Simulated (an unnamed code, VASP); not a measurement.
**LaYO2F2: VASP beside the unnamed code**

Wanted: the spread between two codes on one cell, functional and k mesh. The cell is generated by rule, not measured, and may not be a known phase. The cell is taken from a series of runs on this material, whose earlier steps may have relaxed, scaled, displaced or heated it; both programs get it as it stands.

Main program and level: unnamed code; plane waves, with VASP 6.6.1 beside it; PBEsol.

The structure was built from a prototype and need not be the compound's stable phase.

## 1. The starting structure

Symmetry: R3m, No. 160, trigonal system. The conventional cell has a = 3.901 Å, b = 3.901 Å, c = 19.363 Å, α = 90.00°, β = 90.00°, γ = 120.00°. Nearest to La lie 4 O at 2.35 to 2.38 Å and 4 F at 2.53 to 2.58 Å. Nearest to Y lie 4 O at 2.23 to 2.31 Å and 4 F at 2.40 to 2.45 Å. Nearest to O lie 3 Y at 2.31 Å and 1 La at 2.38 Å. Nearest to O lie 1 Y at 2.23 Å and 3 La at 2.35 Å. Nearest to F lie 3 Y at 2.45 Å and 1 La at 2.58 Å. Nearest to F lie 1 Y at 2.40 Å and 3 La at 2.53 Å. Farther neighbours and most contacts between anions are not listed.

## 2. The unnamed code: relaxation of cell and atoms, PBEsol

Unnamed-code runs on norm-conserving files, of PseudoDojo where its log says so.

The relaxed volume is the usual yardstick between codes: in a stiff, nearly cubic crystal its relative difference is about their pressure difference at one cell divided by the bulk modulus.

input.yaml reads:

```yaml
crystal:
  lattice:
    - [1.9507029016, 1.1262388453, 6.4542204916]
    - [-1.9507029016, 1.1262388453, 6.4542204916]
    - [0.0, -2.2524776907, 6.4542204916]
  atoms:
    - { symbol: La, position: [0.2586718676, 0.2586718676, 0.2586718676] }
    - { symbol: "Y", position: [0.7418855899, 0.7418855899, 0.7418855899] }
    - { symbol: O, position: [0.3818221723, 0.3818221723, 0.3818221723] }
    - { symbol: O, position: [0.6264873335, 0.6264873335, 0.6264873335] }
    - { symbol: F, position: [0.1253279187, 0.1253279187, 0.1253279187] }
    - { symbol: F, position: [0.865805118, 0.865805118, 0.865805118] }
kpoints:
  mp_grid: { grid: [6, 6, 6] }
hamiltonian:
  xc: pbesol
  pseudopotentials: { kind: nc }
scf:
  occupations: { method: fixed }
output:
  forces: true
  stress: true
  eigenvalues: true
relax:
  adjacent_minimum: "off"
  f_tol: 0.001
  max_steps: 60
  cell: { stress_tol: 0.01 }
```

Started as:

```
$ dft run input.yaml --threads 8 --pin off --max-ram 14336MiB --backend cpu --events-out ev --progress --plain --runs-dir out
```

Numbers of over 12 decimals in the logs are rounded to 6 here.

What it wrote:

```text
basis.fft_grid_basis auto: the FFT boxes are laid along the combinations [[1, 0, -1], [0, 1, -1], [0, 0, 1]] of the cell's own vectors, 3.901, 3.901 and 6.836 Å long. The dense box has 50×50×90 points. Along the cell's own vectors, as sized, it would have 90×90×90, 3.24 times as many. Of the 6 symmetry operations that the crystal satisfies within crystal.symmetry.tolerance (time reversal apart; of a slab, those that  [...]
Engine: dft, aarch64-unknown-linux-gnu
Pseudopotentials: kind: nc
Pseudopotential: La, nc, valence charge 11, recommended cutoff 1496.626244 eV (normal), La.nc.paw (PseudoDojo's, or run here from an input of PseudoDojo's: the run reads no file of this project's for it)
Pseudopotential: Y, nc, valence charge 11, recommended cutoff 979.609905 eV (normal), Y.nc.paw (PseudoDojo's, or run here from an input of PseudoDojo's: the run reads no file of this project's for it)
Pseudopotential: O, nc, valence charge 6, recommended cutoff 1142.878222 eV (normal), O.nc.paw (PseudoDojo's, or run here from an input of PseudoDojo's: the run reads no file of this project's for it)
Pseudopotential: F, nc, valence charge 7, recommended cutoff 1142.878222 eV (normal), F.nc.paw (PseudoDojo's, or run here from an input of PseudoDojo's: the run reads no file of this project's for it)
Functional definition: PBEsol
  exchange = pbesol_x
  correlation = pbesol_c
Crystal: 6 atoms, lattice volume = 85.078 Å³
Basis set: ecut = 1496.626244 eV, 11243 PW (Γ), FFT grids on a1−a3, a2−a3, a3, exchange–correlation on 100×100×180 points (8 copies of the dense FFT grid, shifted against one another)
Bands: 30, of which v1, the nominal top of the filled ones, is band 24 counted from 1 (23 counted from 0)
Symmetry: 6 space group operations
Space group: R3m (ITA 160), of the structure as read, at distance tolerance 4.4e-5 Å
k-points: 32 of 216 (time reversal used)
Non-local potential: La, projectors of the file, l = 0: 2, l = 1: 2, l = 2: 2, l = 3: 2
Non-local potential: Y, projectors of the file, l = 0: 2, l = 1: 2, l = 2: 2
Non-local potential: O, projectors of the file, l = 0: 2, l = 1: 2, l = 2: 1
Non-local potential: F, projectors of the file, l = 0: 2, l = 1: 2, l = 2: 1
Initial density: superposition of atomic densities (chi_scale 0.1, normalization cell, long waves kept (reshape's long-wave potential 0.29 eV rms))
Initial wavefunctions: pseudopotential atomic-orbital guess
Functional: x = pbesol(κ = 0.804, μ = 0.123457), c = pbesol(β = 0.046)
SCF iter   1: F=—  HF=-4331.312042 eV  |F-HF|=—  |Δ(HF+E_count)|=         —  Δρ=6.26e-1  dr2=5.74e2  ethr=3.10e-3  ⟨swp⟩=20.1  Hψ=11692  notcnv=2  defer=151
preconditioner: auto → Resta (q_TF=auto, 2.480 Å⁻¹)  ε∞=6.2  [insulator: Δε(μ)=0.001 eV  Ē_g=11.731 eV  n_scr=28 (ndim 8)  ℏωp=26.7 eV  f_vac=0.000  ε∞_Penn≈6.2]
SCF iter   2: F=—  HF=-4349.816403 eV  |F-HF|=—  |Δ(HF+E_count)|=    1.85e1  Δρ=3.72e-1  dr2=8.67e1  ethr=3.10e-3  ⟨swp⟩=7.8  Hψ=6436  notcnv=0  defer=123
SCF iter   3: F=—  HF=-4325.199989 eV  |F-HF|=—  |Δ(HF+E_count)|=    2.46e1  Δρ=1.84e-1  dr2=2.78e1  ethr=3.10e-3  ⟨swp⟩=4.5  Hψ=3220  notcnv=0  defer=109
SCF iter   4: F=—  HF=-4315.054594 eV  |F-HF|=—  |Δ(HF+E_count)|=    1.01e1  Δρ=6.33e-2  dr2=4.58e0  ethr=3.10e-3  ⟨swp⟩=5.4  Hψ=4035  notcnv=0  defer=122
SCF iter   5: F=—  HF=-4314.012932 eV  |F-HF|=—  |Δ(HF+E_count)|=    1.04e0  Δρ=4.65e-2  dr2=2.30e0  ethr=3.10e-3  ⟨swp⟩=6.3  Hψ=2586  notcnv=0  defer=126
SCF iter   6: F=—  HF=-4313.308250 eV  |F-HF|=—  |Δ(HF+E_count)|=   7.05e-1  Δρ=1.71e-2  dr2=4.18e-1  ethr=3.10e-3  ⟨swp⟩=7.4  Hψ=2748  notcnv=0  defer=158
SCF iter   7: F=—  HF=-4313.214432 eV  |F-HF|=—  |Δ(HF+E_count)|=   9.38e-2  Δρ=8.06e-3  dr2=1.06e-1  ethr=8.71e-4  ⟨swp⟩=6.3  Hψ=2083  notcnv=0  defer=169
SCF iter   8: F=—  HF=-4313.193324 eV  |F-HF|=—  |Δ(HF+E_count)|=   2.11e-2  Δρ=4.92e-3  dr2=3.62e-2  ethr=2.21e-4  ⟨swp⟩=6.0  Hψ=1811  notcnv=0  defer=182
SCF iter   9: F=—  HF=-4313.188728 eV  |F-HF|=—  |Δ(HF+E_count)|=   4.60e-3  Δρ=2.89e-3  dr2=1.11e-2  ethr=7.53e-5  ⟨swp⟩=4.8  Hψ=1761  notcnv=0  defer=186
SCF iter  10: F=—  HF=-4313.185864 eV  |F-HF|=—  |Δ(HF+E_count)|=   2.86e-3  Δρ=4.68e-4  dr2=1.46e-4  ethr=2.31e-5  ⟨swp⟩=6.3  Hψ=2420  notcnv=0  defer=187
SCF iter  11: F=—  HF=-4313.186077 eV  |F-HF|=—  |Δ(HF+E_count)|=   2.12e-4  Δρ=2.49e-4  dr2=4.61e-5  ethr=3.05e-7  ⟨swp⟩=6.6  Hψ=2968  notcnv=0  defer=174
SCF iter  12: F=—  HF=-4313.186008 eV  |F-HF|=—  |Δ(HF+E_count)|=   6.90e-5  Δρ=7.71e-5  dr2=4.90e-6  ethr=9.61e-8  ⟨swp⟩=4.2  Hψ=1649  notcnv=0  defer=154
[...]
SCF iter   8: F=—  HF=-4313.186014 eV  |F-HF|=—  |Δ(HF+E_count)|=  1.82e-12  Δρ=5.94e-8  dr2=2.50e-12  ethr=1.00e-12  ⟨swp⟩=1.0  Hψ=914  notcnv=0  defer=46
SCF iter   9: F=-4313.186014 eV  HF=-4313.186014 eV  |F-HF|=0.00e0  |Δ(HF+E_count)|=  3.64e-12  Δρ=4.59e-8  dr2=1.26e-12  ethr=1.00e-12  ⟨swp⟩=17.1  Hψ=8986  notcnv=0
SCF 3 converged in 9 iterations: F = -4313.186014 eV  dr2 = 1.26e-12
relax step   3: F+E_penalty+E_count = -4313.18601422 eV  Δ(F+E_penalty+E_count) = -2.516e-6 eV  max|allowed force component| = 1.312e-3 eV/Å  Δτ_max = 0.0003 Å  P = +0.000 GPa  Ω = 85.086 Å³  energy of the carried Pulay correction = -2.011e-7 eV  (9 SCF iters, accepted)
[...]
relax step   4: F+E_penalty+E_count = -4313.18601460 eV  Δ(F+E_penalty+E_count) = -3.776e-7 eV  max|allowed force component| = 7.708e-4 eV/Å  Δτ_max = 0.0002 Å  P = -0.003 GPa  Ω = 85.089 Å³  energy of the carried Pulay correction = -2.895e-7 eV  (6 SCF iters, dr2 threshold 1.08e-10 eV, accepted)
[...]
relax step   5: F+E_penalty+E_count = -4313.18601478 eV  Δ(F+E_penalty+E_count) = -1.814e-7 eV  max|allowed force component| = 7.719e-4 eV/Å  Δτ_max = 0.0000 Å  P = -0.003 GPa  Ω = 85.089 Å³  stress off target by 3.85e-3 GPa  SCF on the basis re-selected at this cell (its energy is not comparable with the rows above)  (13 SCF iters)
basis re-selected at this cell: Δ(F+E_penalty+E_count) = -1.814e-7 eV, ΔP = +0.000 GPa vs the last step (what re-selecting the basis moved, of the pressure what is left beyond the Pulay correction that the steps carried, after the strain that the cell walked since its last selection, with what the two solves' SCF thresholds leave and, on support functions, any second-order correction that the steps lacked; it is no m [...]
SCF converged after 13 iterations
Free energy (F): -4313.186015 eV
Harris-Foulkes:  -4313.186015 eV  (|F-HF|=9.09e-13)
Internal energy: -4313.186015 eV  (E = F + TS)
E sigma→0 (E₀):  -4313.186015 eV
Fermi energy:    8.631303 eV
--- Per-component energies (eV) ---
  E_band       = -129.974700
  E_kinetic    = 2031.952015
  E_local      = -2908.404757  (includes V_loc(G=0)·N_el)
  E_nonlocal   = -67.148347
  E_hartree    = 884.551795
  E_xc         = -967.556586
  E_vxc        = -955.477186  (∫ρ·V_xc dr)
  E_ewald      = -3286.580135
  E_smearing   = -0.000000  (= −TS)
  E_closure    = 0.000000  (closes the sum)
  Σ components = -4313.186015   (vs F -4313.186015, Δ=0.00e0)
--- Forces (eV/Å), atoms counted from 1 ---
  atom   1  La     0.00000000    -0.00000000     0.00025085
  atom   2  Y      0.00000000     0.00000000    -0.00077192
  atom   3  O      0.00000000     0.00000000     0.00003091
  atom   4  O      0.00000000    -0.00000000     0.00031115
  atom   5  F     -0.00000000     0.00000000    -0.00002175
  atom   6  F      0.00000000    -0.00000000     0.00020086
  max |Σ_I F_I| component: 9.93e-8 eV/Å
--- Stress (GPa, compression-positive) ---
       -0.003850       0.000000       0.000000
        0.000000      -0.003850      -0.000000
        0.000000      -0.000000      -0.002594
  P = ⅓ Tr σ = -0.0034 GPa (-0.034 kbar)
--- Band table (eV; the first three rows and the last of 32) ---
  k-point 0: bands = [... 20 lower, 6.9652, 7.6472, 7.6472, 8.3984, 13.6011, 14.2067, 14.2544, 14.2544, ... 2 higher]
  k-point 1: bands = [... 20 lower, 7.0544, 7.5821, 7.7388, 8.3573, 13.7152, 14.1457, 14.1958, 14.3041, ... 2 higher]
  k-point 2: bands = [... 20 lower, 7.3529, 7.7405, 8.0303, 8.3071, 13.5393, 14.0630, 14.1212, 14.2564, ... 2 higher]
  k-point 31: bands = [... 20 lower, 6.9421, 7.5835, 7.5835, 8.0951, 13.7379, 14.2255, 14.2255, 14.3345, ... 2 higher]
--- Relaxed structure (4 steps of the walk, 3 accepted, 1 SCFs on fresh bases) ---
  F+E_penalty+E_count = -4313.18601478 eV   max|allowed force component| = 7.719e-4 eV/Å   (the final SCF, on the basis selected at the relaxed cell)
  cell:  # Å, volume = 85.0893 Å³
    - [1.950670, 1.126220, 6.455300]
    - [-1.950670, 1.126220, 6.455300]
    - [0, -2.252440, 6.455300]
  atoms:
    - { symbol: La, position: [0.258671, 0.258671, 0.258671] }
    - { symbol: Y, position: [0.741882, 0.741882, 0.741882] }
    - { symbol: O, position: [0.381807, 0.381807, 0.381807] }
    - { symbol: O, position: [0.626508, 0.626508, 0.626508] }
    - { symbol: F, position: [0.125306, 0.125306, 0.125306] }
    - { symbol: F, position: [0.865826, 0.865826, 0.865826] }
```

It took 97 s on 8 threads of Arm Neoverse N1, shared host; peak memory 1.3 GiB.

(Continued in part 2 of 2.)

[Lines on the potential files, build, host, timing and source positions are cut from VASP's logs without a mark.]

[Logs are printed without paths, hosts, clocks, repeated set-up lines and the standing remarks that a program may print on its own settings, such as how far it seeks lower states.]

[Hosts, paths, dates, database ids (printed as entryN), source tags and the programs' standing remarks are cut or masked in the printed files.]

[VASP runs that did not converge can be left out without a line of their own.]
